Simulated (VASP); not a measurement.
```yaml
crystal:
  lattice:
    - [1.40760, -2.43804, 0.00000]
    - [1.40760, 2.43804, 0.00000]
    - [0.00000, 0.00000, 4.54920]
  atoms:
    - { symbol: Re, position: [0.33333, 0.66667, 0.25000] }
    - { symbol: Re, position: [0.66667, 0.33333, 0.75000] }
```

The base run (VASP): PBE GGA, plane waves, VASP's PBE PAW potentials (set 64). Numerical set-up: 400 eV cut-off, 13×13×7 Γ-centred mesh, first-order Methfessel-Paxton smearing of 0.10 eV, potentials Re.

The base run took about 30 core-seconds. Times come from single runs on busy shared machines, so they are rough: good to a factor of about 2.

Pressures at a finite cut-off, here 400 eV, hold a Pulay part. The rows at 520 and 800 eV with the same potential show that it is small here.

```
setting                                 cost over the base run  electronic steps  bands  pressure (GPa)
--------------------------------------  ----------------------  ----------------  -----  --------------
base run                                             reference                11     11          -15.14
ENCUT = 520                               within a factor of 2                11     11          -15.17
ENCUT = 800                                      about 2 times                11     11          -15.01
ENCUT = 520, POTCAR Re_pv (PBE.64 set)           about 3 times                12     17          -12.91
```

Left out are runs that failed, have no time on record or changed the cell.

The compound is Re in the hcp structure. The cell was not relaxed at this level.
